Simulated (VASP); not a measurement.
# ZnH2: band edges, masses and strain, part 8 of 10

Wanted: where the band edges of ZnH2 lie, how heavy the carriers are and how strain moves the gap. The cell is generated by rule, not measured, and may not be a known phase.

VASP 6.6.1, plane waves and PAW; the level of theory is named at each step.

So far, least gap on mesh and path (eV): step 3 (bands on a dense mesh, PBEsol) 1.23; step 5 (bands with spin-orbit coupling, PBEsol, spin-orbit coupling) 1.23; step 8 (bands on the mesh of the strain series, PBEsol) 1.23; step 10 (bands of the strained cell, strain hydrostatic -0.5 %, PBEsol) 1.28; step 12 (bands of the strained cell, strain hydrostatic 0.5 %, PBEsol) 1.18.

**16. Bands of the strained cell, strain along x 0.5 %**

Level of this step: PBEsol; plane waves and PAW (Zn, H); invented cell (VASP).

File INCAR:

```
SYSTEM = ZnH2
PREC = Accurate
ENCUT = 400
EDIFF = 1E-06
NELM = 100
ISMEAR = 0
SIGMA = 0.02
LREAL = .FALSE.
ALGO = Normal
GGA = PS
NBANDS = 20
LORBIT = 11
LWAVE = .FALSE.
LCHARG = .FALSE.
KPAR = 4
ISIF = 2
```

File POSCAR:

```
ZnH2
1.0
    3.0415492086      0.0000000000      0.0000000000
   -1.5207746048      2.6209541110      0.0000000000
    0.0000000000      0.0000000000      5.3710600000
Zn H
1 2
Direct
    0.0000000000      0.0000000000      0.0000000000
    0.3328709789      0.6657419588      0.1592272337
    0.6671290211      0.3342580412      0.8407727663
```

File KPOINTS:

```
Automatic mesh
0
Gamma
10 10 6
0 0 0
```

File KPOINTS_OPT:

```
Line mode
16
Line-mode
Reciprocal
  0.00000000   0.00000000   0.00000000 GAMMA
  0.66833750  -0.33416875   0.00000000 X

  0.66833750  -0.33416875   0.00000000 X
  0.50000000   0.00000000   0.00000000 S

  0.50000000   0.00000000   0.00000000 S
  0.50000000   0.00000000   0.50000000 R

  0.50000000   0.00000000   0.50000000 R
  0.66833750  -0.33416875   0.50000000 A

  0.66833750  -0.33416875   0.50000000 A
  0.00000000   0.00000000   0.50000000 Z

  0.00000000   0.00000000   0.50000000 Z
  0.00000000   0.00000000   0.00000000 GAMMA

  0.00000000   0.00000000   0.00000000 GAMMA
  0.00000000   0.50000000   0.00000000 Y

  0.00000000   0.50000000   0.00000000 Y
  0.33166250   0.33416875   0.00000000 X1

  0.33166250   0.33416875   0.00000000 X1
  0.33166250   0.33416875   0.50000000 A1

  0.33166250   0.33416875   0.50000000 A1
  0.00000000   0.50000000   0.50000000 T

  0.00000000   0.50000000   0.50000000 T
  0.00000000   0.50000000   0.00000000 Y

  0.00000000   0.00000000   0.50000000 Z
  0.00000000   0.50000000   0.50000000 T
```

Potentials, in the order of the species: Zn and H (PBE family, release 64).

Launch:

```console
mpirun -np 4 vasp_std
```

What it wrote:

```text
[... set-up lines as in an earlier step ...]
 entering main loop
       N       E                     dE             d eps       ncg     rms          rms(c)
DAV:   1     0.615469323242E+02    0.61547E+02   -0.52926E+03  6940   0.649E+02
DAV:   2    -0.284588981392E+01   -0.64393E+02   -0.57897E+02  7192   0.168E+02
DAV:   3    -0.756989347112E+01   -0.47240E+01   -0.46845E+01  8024   0.443E+01
DAV:   4    -0.760991810437E+01   -0.40025E-01   -0.40015E-01  7940   0.432E+00
[...]
DAV:  10    -0.706530867144E+01   -0.25458E-04   -0.11229E-04  8088   0.140E-01    0.149E-02
DAV:  11    -0.706534061685E+01   -0.31945E-04   -0.28656E-05  7380   0.412E-02    0.667E-03
DAV:  12    -0.706534065501E+01   -0.38165E-07   -0.17124E-06  7924   0.170E-02
   1 F= -.70653407E+01 E0= -.70653407E+01  d E =-.155261E-29
 Start KPOINTS_OPT (optional k-point list driver)
k-point batch [1-172\192]
       N       E                     dE             ncg
DAV:   1    -0.581057631954E+04   -0.78784E+05     6932
DAV:   2    -0.169683709856E+05   -0.11158E+05     7248
DAV:   3    -0.177843855302E+05   -0.81601E+03     8184
DAV:   4    -0.177912461685E+05   -0.68606E+01     8044
DAV:   5    -0.177912549237E+05   -0.87551E-02     7672
DAV:   6    -0.177912549464E+05   -0.22702E-04     7580
DAV:   7    -0.177912549467E+05   -0.28990E-06     6024
k-point batch [173-192\192]
       N       E                     dE             ncg
DAV:   1     0.634475379563E+05   -0.74817E+04      808
DAV:   2     0.621237675779E+05   -0.13238E+04      844
DAV:   3     0.620271237130E+05   -0.96644E+02      920
DAV:   4     0.620262927170E+05   -0.83100E+00      944
DAV:   5     0.620262916571E+05   -0.10599E-02      880
DAV:   6     0.620262916542E+05   -0.28905E-05      900
DAV:   7     0.620262916542E+05   -0.30974E-07      724
```

Wall time 33 s (4 MPI ranks of AMD EPYC 7R43, shared host); peak memory 0.92 GiB; 2.1 min of CPU time.

OUTCAR, selected parts (step 16):

```text
  Total       -2.8514604     -2.8578312     -0.1882917      0.0000000     -0.0019255      0.0000000
  in kB     -106.6998118   -106.9382046     -7.0457540      0.0000000     -0.0720517      0.0000000
  external PRESSURE =     -73.5612568 kB  Pullay stress =       0.0000000 kB

 POSITION                                       TOTAL-FORCE (eV/Angst)
 -----------------------------------------------------------------------------------
      0.00000      0.00000      0.00000         0.000000      0.000000      0.000000
     -0.00000      1.74488      0.85522         0.000000     -0.001111      0.000702
      1.52077      0.87607      4.51584        -0.000000      0.001111     -0.000702
 -----------------------------------------------------------------------------------
    total drift:                               -0.000000      0.000000     -0.000000

  FREE ENERGIE OF THE ION-ELECTRON SYSTEM (eV)
  ---------------------------------------------------
  free  energy   TOTEN  =        -7.0653406550 eV

  energy  without entropy=       -7.0653406550  energy(sigma->0) =       -7.06534066

[... 2 parts as in an earlier step ...]

[... 1 further part left out ...]
[key lines of the parts left out:]
E-fermi :  -2.2875
```

Electronic bands along the path, in eV, zero at the valence-band top; v1 is the highest filled band, c1 the lowest empty one:

```tsv
point	v4	v3	v2	v1	c1	c2	c3	c4
Γ	-5.75	-5.70	-5.70	-2.19	4.73	10.58	12.38	14.09
0.47 of the way	-5.77	-5.70	-5.47	-0.66	6.05	6.26	6.44	11.41
X	-5.86	-5.73	-1.46	-1.42	1.22	7.07	7.18	7.20
0.53 of the way	-5.72	-5.70	-3.03	-1.20	2.98	5.52	7.19	9.90
S	-5.71	-5.52	-3.68	-1.38	3.74	5.05	9.22	9.60
0.53 of the way	-5.71	-5.52	-3.66	-1.34	3.53	4.60	9.26	10.01
R	-5.70	-5.52	-3.63	-1.31	3.39	4.30	9.29	10.35
0.47 of the way	-5.71	-5.70	-2.99	-1.15	2.88	4.75	6.66	10.09
A	-5.87	-5.73	-1.42	-1.38	1.34	6.22	6.49	6.51
0.53 of the way	-5.77	-5.69	-5.42	-1.07	5.78	6.19	9.99	10.15
Z	-5.71	-5.70	-5.70	-2.69	7.01	9.25	12.26	13.07
0.47 of the way	-5.73	-5.70	-5.70	-2.48	5.73	10.19	12.33	14.12
Γ	-5.75	-5.70	-5.70	-2.19	4.73	10.58	12.38	14.09
0.47 of the way	-5.78	-5.71	-5.63	-0.96	5.80	6.13	8.96	10.94
Y	-5.71	-5.52	-3.67	-1.31	3.71	5.11	9.10	9.63
0.53 of the way	-5.72	-5.72	-2.87	-1.10	2.68	5.70	7.00	9.87
X1	-5.86	-5.73	-1.46	-1.42	1.22	7.07	7.18	7.20
0.47 of the way	-5.87	-5.73	-1.44	-1.40	1.27	6.65	6.83	6.85
A1	-5.87	-5.73	-1.42	-1.38	1.34	6.22	6.49	6.51
0.47 of the way	-5.72	-5.71	-2.82	-1.04	2.65	4.93	6.43	9.56
T	-5.70	-5.52	-3.62	-1.24	3.37	4.35	9.18	10.29
0.53 of the way	-5.71	-5.52	-3.65	-1.28	3.55	4.74	9.14	9.93
Y	-5.71	-5.52	-3.67	-1.31	3.71	5.11	9.10	9.63
jump to Z	-5.71	-5.70	-5.70	-2.69	7.01	9.25	12.26	13.07
0.47 of the way	-5.78	-5.71	-5.59	-1.39	5.72	8.03	9.85	10.89
T	-5.70	-5.52	-3.62	-1.24	3.37	4.35	9.18	10.29
```

Of the projections kept (Zn, H), the largest for each band there; the rest of the weight can lie on other orbitals:

```tsv
point	v4	v3	v2	v1	c1	c2	c3	c4
Γ	Zn 0.99	Zn 1.00	Zn 1.00	H 0.65	Zn 0.91	H 0.80	H 0.65	Zn 0.96
X	Zn 1.00	Zn 1.00	Zn 0.56	Zn 0.56	Zn 0.98	Zn 0.96	Zn 0.62	Zn 0.62
S	Zn 1.00	Zn 1.00	H 0.55	Zn 0.78	Zn 0.57	Zn 0.84	Zn 0.92	Zn 0.78
R	Zn 1.00	Zn 1.00	H 0.55	Zn 0.77	Zn 0.61	Zn 0.85	Zn 0.93	Zn 0.68
A	Zn 1.00	Zn 1.00	Zn 0.56	Zn 0.56	Zn 0.98	Zn 0.96	Zn 0.66	Zn 0.66
Z	Zn 0.98	Zn 1.00	Zn 1.00	H 0.65	H 0.95	Zn 0.72	Zn 0.61	H 0.63
```

For the least gap on mesh and path, step 8 gave 1.23 eV; this run, with strain along x 0.5 %, gives 1.22 eV.

**17. Strained cell, atoms relaxed**

INCAR: that of step 16 with these lines changed.

```diff
@@ -10,3 +10,3 @@
 GGA = PS
-NBANDS = 20
+NBANDS = 13
 LORBIT = 11
@@ -15,2 +15,5 @@
 KPAR = 4
+IBRION = 2
+NSW = 30
 ISIF = 2
+EDIFFG = -0.003
```

File POSCAR:

```
ZnH2
1.0
    3.0264171230      0.0000000000      0.0000000000
   -1.5132085620      2.6078493404      0.0000000000
    0.0000000000      0.0000000000      5.3710600000
Zn H
1 2
Direct
    0.0000000000      0.0000000000      0.0000000000
    0.3333333330      0.6666666670      0.1599022524
    0.6666666670      0.3333333330      0.8400977476
```

KPOINTS is that of step 16.

Launch:

```console
mpirun -np 4 vasp_std
```

What it wrote:

```text
[... set-up lines as in an earlier step ...]
 entering main loop
       N       E                     dE             d eps       ncg     rms          rms(c)
DAV:   1     0.456556367765E+02    0.45656E+02   -0.60242E+03  4472   0.102E+03
DAV:   2    -0.519082278227E+01   -0.50846E+02   -0.48367E+02  4787   0.199E+02
DAV:   3    -0.762232034290E+01   -0.24315E+01   -0.24260E+01  5432   0.464E+01
DAV:   4    -0.763624226994E+01   -0.13922E-01   -0.13921E-01  4817   0.402E+00
[...]
DAV:  10    -0.709163070849E+01   -0.21865E-04   -0.22741E-04  5535   0.295E-01    0.151E-02
DAV:  11    -0.709166561162E+01   -0.34903E-04   -0.50195E-05  4852   0.969E-02    0.894E-03
DAV:  12    -0.709166546580E+01    0.14581E-06   -0.40365E-06  5132   0.368E-02
   1 F= -.70916655E+01 E0= -.70916655E+01  d E =-.709167E+01
[...]
2 F= -.70916806E+01 E0= -.70916806E+01  d E =-.151420E-04
[...]
3 F= -.70917084E+01 E0= -.70917084E+01  d E =-.429109E-04
[...]
4 F= -.70916939E+01 E0= -.70916939E+01  d E =-.283940E-04
[...]
5 F= -.70917139E+01 E0= -.70917139E+01  d E =-.484375E-04
[...]
reached required accuracy - stopping structural energy minimisation
```

It took 27 s on 4 MPI ranks; peak memory 0.61 GiB.

From OUTCAR (step 17):

```text
  Total       -2.7545872     -2.7584084     -0.2067672      0.0000000     -0.0009950      0.0000000
  in kB     -104.1108083   -104.2552314     -7.8148559      0.0000000     -0.0376066      0.0000000
  external PRESSURE =     -72.0602986 kB  Pullay stress =       0.0000000 kB

 POSITION                                       TOTAL-FORCE (eV/Angst)
 -----------------------------------------------------------------------------------
      0.00000      0.00000      0.00000         0.000000     -0.000000      0.000000
     -0.00000      1.73613      0.86180         0.000000     -0.000704     -0.001139
      1.51321      0.87171      4.50926        -0.000000      0.000704      0.001139
 -----------------------------------------------------------------------------------
    total drift:                               -0.000000     -0.000000      0.000000

  FREE ENERGIE OF THE ION-ELECTRON SYSTEM (eV)
  ---------------------------------------------------
  free  energy   TOTEN  =        -7.0917139033 eV

  energy  without entropy=       -7.0917139033  energy(sigma->0) =       -7.09171390

[... 2 parts as in an earlier step ...]

[... 2 further parts left out ...]
[key lines of the parts left out:]
E-fermi :  -2.2817
```

**18. Bands of the strained cell**

INCAR: that of step 17 with these lines changed.

```diff
@@ -10,3 +10,3 @@
 GGA = PS
-NBANDS = 13
+NBANDS = 20
 LORBIT = 11
@@ -15,5 +15,2 @@
 KPAR = 4
-IBRION = 2
-NSW = 30
 ISIF = 2
-EDIFFG = -0.003
```

File POSCAR:

```
ZnH2
1.0
    3.0264171230      0.0000000000      0.0000000000
   -1.5132085620      2.6078493404      0.0000000000
    0.0000000000      0.0000000000      5.3710600000
Zn H
1 2
Direct
    0.0000000000      0.0000000000      0.0000000000
    0.3328671309      0.6657342628      0.1604517134
    0.6671328691      0.3342657372      0.8395482866
```

KPOINTS is that of step 17.

File KPOINTS_OPT:

```
Line mode
16
Line-mode
Reciprocal
  0.00000000   0.00000000   0.00000000 GAMMA
  0.66834592  -0.33417296   0.00000000 X

  0.66834592  -0.33417296   0.00000000 X
  0.50000000   0.00000000   0.00000000 S

  0.50000000   0.00000000   0.00000000 S
  0.50000000   0.00000000   0.50000000 R

  0.50000000   0.00000000   0.50000000 R
  0.66834592  -0.33417296   0.50000000 A

  0.66834592  -0.33417296   0.50000000 A
  0.00000000   0.00000000   0.50000000 Z

  0.00000000   0.00000000   0.50000000 Z
  0.00000000   0.00000000   0.00000000 GAMMA

  0.00000000   0.00000000   0.00000000 GAMMA
  0.00000000   0.50000000   0.00000000 Y

  0.00000000   0.50000000   0.00000000 Y
  0.33165408   0.33417296   0.00000000 X1

  0.33165408   0.33417296   0.00000000 X1
  0.33165408   0.33417296   0.50000000 A1

  0.33165408   0.33417296   0.50000000 A1
  0.00000000   0.50000000   0.50000000 T

  0.00000000   0.50000000   0.50000000 T
  0.00000000   0.50000000   0.00000000 Y

  0.00000000   0.00000000   0.50000000 Z
  0.00000000   0.50000000   0.50000000 T
```

Launch:

```console
mpirun -np 4 vasp_std
```

What it wrote:

```text
[... set-up lines as in an earlier step ...]
 entering main loop
       N       E                     dE             d eps       ncg     rms          rms(c)
DAV:   1     0.613686907757E+02    0.61369E+02   -0.53432E+03  6964   0.652E+02
DAV:   2    -0.298268019585E+01   -0.64351E+02   -0.57458E+02  7168   0.168E+02
DAV:   3    -0.759762985854E+01   -0.46149E+01   -0.45781E+01  8120   0.438E+01
DAV:   4    -0.763537626767E+01   -0.37746E-01   -0.37738E-01  7884   0.417E+00
[...]
DAV:  10    -0.709168021510E+01   -0.27899E-04   -0.10841E-04  7988   0.136E-01    0.146E-02
DAV:  11    -0.709171300667E+01   -0.32792E-04   -0.28639E-05  7404   0.393E-02    0.590E-03
DAV:  12    -0.709171312296E+01   -0.11629E-06   -0.15648E-06  7900   0.161E-02
   1 F= -.70917131E+01 E0= -.70917131E+01  d E =-.387876E-27
 Start KPOINTS_OPT (optional k-point list driver)
k-point batch [1-172\192]
       N       E                     dE             ncg
DAV:   1    -0.547065941138E+04   -0.77195E+05     6936
DAV:   2    -0.168880281115E+05   -0.11417E+05     7240
DAV:   3    -0.177307178181E+05   -0.84269E+03     8132
DAV:   4    -0.177379436589E+05   -0.72258E+01     8048
DAV:   5    -0.177379525868E+05   -0.89279E-02     7680
DAV:   6    -0.177379526093E+05   -0.22512E-04     7444
DAV:   7    -0.177379526096E+05   -0.33098E-06     5984
k-point batch [173-192\192]
       N       E                     dE             ncg
DAV:   1     0.638142535125E+05   -0.74866E+04      800
DAV:   2     0.625715306027E+05   -0.12427E+04      856
DAV:   3     0.624828087629E+05   -0.88722E+02      936
DAV:   4     0.624820741685E+05   -0.73459E+00      944
DAV:   5     0.624820732440E+05   -0.92449E-03      916
DAV:   6     0.624820732417E+05   -0.23351E-05      876
DAV:   7     0.624820732417E+05   -0.21377E-07      776
```

Wall time 30 s (4 MPI ranks); peak memory 0.91 GiB; 1.9 min of CPU time.

From OUTCAR (step 18):

```text
  Total       -2.7444221     -2.7491729     -0.1937181      0.0000000     -0.0013820      0.0000000
  in kB     -103.7266133   -103.9061742     -7.3216581      0.0000000     -0.0522323      0.0000000
  external PRESSURE =     -71.6514818 kB  Pullay stress =       0.0000000 kB

 POSITION                                       TOTAL-FORCE (eV/Angst)
 -----------------------------------------------------------------------------------
      0.00000      0.00000      0.00000         0.000000      0.000000      0.000000
     -0.00000      1.73613      0.86180         0.000000     -0.000836     -0.001234
      1.51321      0.87171      4.50926        -0.000000      0.000836      0.001234
 -----------------------------------------------------------------------------------
    total drift:                                0.000000      0.000000     -0.000000

  FREE ENERGIE OF THE ION-ELECTRON SYSTEM (eV)
  ---------------------------------------------------
  free  energy   TOTEN  =        -7.0917131230 eV

  energy  without entropy=       -7.0917131230  energy(sigma->0) =       -7.09171312

[... 2 parts as in an earlier step ...]

[... 1 further part left out ...]
[key lines of the parts left out:]
E-fermi :  -2.2773
```

The run ends at a pressure of -7.17 GPa, with forces up to 0.0015 eV/Å.

**19. Strained cell, atoms relaxed**

INCAR: that of step 18 with these lines changed.

```diff
@@ -10,3 +10,3 @@
 GGA = PS
-NBANDS = 20
+NBANDS = 13
 LORBIT = 11
@@ -15,2 +15,5 @@
 KPAR = 4
+IBRION = 2
+NSW = 30
 ISIF = 2
+EDIFFG = -0.003
```

File POSCAR:

```
ZnH2
1.0
    3.0264171230      0.0000000000      0.0000000000
   -1.5132085620      2.6340588816      0.0000000000
    0.0000000000      0.0000000000      5.3710600000
Zn H
1 2
Direct
    0.0000000000      0.0000000000      0.0000000000
    0.3333333330      0.6666666670      0.1599022524
    0.6666666670      0.3333333330      0.8400977476
```

KPOINTS is that of step 18.

Launch:

```console
mpirun -np 4 vasp_std
```

What it wrote:

```text
[... set-up lines as in an earlier step ...]
 entering main loop
       N       E                     dE             d eps       ncg     rms          rms(c)
DAV:   1     0.457883222416E+02    0.45788E+02   -0.60251E+03  4472   0.101E+03
DAV:   2    -0.509124002121E+01   -0.50880E+02   -0.48267E+02  4847   0.198E+02
DAV:   3    -0.759396305408E+01   -0.25027E+01   -0.24967E+01  5357   0.469E+01
DAV:   4    -0.760874921054E+01   -0.14786E-01   -0.14785E-01  4922   0.411E+00
[...]
DAV:  10    -0.706523675189E+01   -0.20333E-04   -0.23040E-04  5461   0.295E-01    0.154E-02
DAV:  11    -0.706527042164E+01   -0.33670E-04   -0.48241E-05  4872   0.966E-02    0.929E-03
DAV:  12    -0.706527029748E+01    0.12416E-06   -0.40719E-06  5217   0.362E-02
   1 F= -.70652703E+01 E0= -.70652703E+01  d E =-.706527E+01
[...]
2 F= -.70652910E+01 E0= -.70652910E+01  d E =-.206705E-04
[...]
3 F= -.70653291E+01 E0= -.70653291E+01  d E =-.587948E-04
[...]
4 F= -.70653048E+01 E0= -.70653048E+01  d E =-.344903E-04
[...]
5 F= -.70653359E+01 E0= -.70653359E+01  d E =-.656388E-04
[...]
reached required accuracy - stopping structural energy minimisation
```

Wall time 29 s (4 MPI ranks); peak memory 0.6 GiB.

From OUTCAR (step 19):

```text
  Total       -2.8565742     -2.8514245     -0.1905447      0.0000000      0.0017965     -0.0000000
  in kB     -106.8911680   -106.6984699     -7.1300588      0.0000000      0.0672246     -0.0000000
  external PRESSURE =     -73.5732322 kB  Pullay stress =       0.0000000 kB

 POSITION                                       TOTAL-FORCE (eV/Angst)
 -----------------------------------------------------------------------------------
      0.00000      0.00000      0.00000        -0.000000      0.000000      0.000000
     -0.00000      1.75845      0.85523        -0.000000      0.001004      0.001034
      1.51321      0.87561      4.51583         0.000000     -0.001004     -0.001034
 -----------------------------------------------------------------------------------
    total drift:                               -0.000000      0.000000     -0.000000

  FREE ENERGIE OF THE ION-ELECTRON SYSTEM (eV)
  ---------------------------------------------------
  free  energy   TOTEN  =        -7.0653359363 eV

  energy  without entropy=       -7.0653359363  energy(sigma->0) =       -7.06533594

[... 2 parts as in an earlier step ...]

[... 2 further parts left out ...]
[key lines of the parts left out:]
E-fermi :  -2.2750
```

(Part 8 of 10 ends here.)

[Lines on the potential files, build, host, timing and source positions are cut from VASP's logs without a mark.]

[Logs are printed without paths, hosts, clocks, repeated set-up lines and the standing remarks that a program may print on its own settings, such as how far it seeks lower states.]

[Hosts, paths, dates, database ids (printed as entryN), source tags and the programs' standing remarks are cut or masked in the printed files.]

[In band tables of VASP the shares of atoms and orbitals are scaled to a sum of 1 inside the atoms' spheres.]
